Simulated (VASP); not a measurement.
A run of VASP 6.6.1 is set up as follows.

File INCAR:

```
SYSTEM = NbSeS
PREC = Accurate ; ENCUT = 520
EDIFF = 1E-7 ; ISMEAR = 0
SIGMA = 0.1 ; LREAL = .FALSE.
LASPH = .TRUE. ; NELM = 100
ALGO = Normal ; ISIF = 2
LWAVE = .FALSE. ; LCHARG = .TRUE.
LDIPOL = .TRUE. ; IDIPOL = 3
DIPOL = 0.5 0.5 0.257 ; GGA = PE
IVDW = 12 ; LELF = .TRUE.
LVHAR = .TRUE. ; LVACPOTAV = .TRUE.
NBANDS = 20
```

KPOINTS

```
Automatic mesh
0
G
  12 12 1
  0 0 0
```

POSCAR

```
NbSeS
1.0
    3.3773691823      0.0000000000      0.0000000000
   -1.6886845911      2.9248875098      0.0000000000
    0.0000000000      0.0000000000     23.9854218365
Nb S Se
1 1 1
Direct
    0.0000000000      0.0000000000      0.2599462317
    0.3333333333      0.6666666667      0.3228090367
    0.3333333333      0.6666666667      0.1876139611
```

Potentials or basis: VASP PAW PBE potentials, release 64 (Nb_sv, S, Se).

Command:

```console
$ cat potpaw_PBE.64/Nb_sv/POTCAR potpaw_PBE.64/S/POTCAR potpaw_PBE.64/Se/POTCAR > POTCAR
$ mpirun -np 1 vasp_std > vasp.out
```

Question: Predict the work function of the lower face.

Answer: 5.59 eV.

Question: Estimate the largest force.

Answer: 0.017 eV/Å.

Question: What does it give for the work function of the upper face?

Answer: 5.82 eV.

Forces on the atoms (eV/Å):
```
Nb   0.000  0.000  0.017
S    0.000  0.000 -0.016
Se   0.000  0.000 -0.001
```

Run time: the PBE+D3(BJ) single point behind this (3 atoms in its input) took 4.5 min on one MPI rank of Intel Xeon Platinum 8488C (Sapphire Rapids). The host was shared with other jobs, which can slow a run.
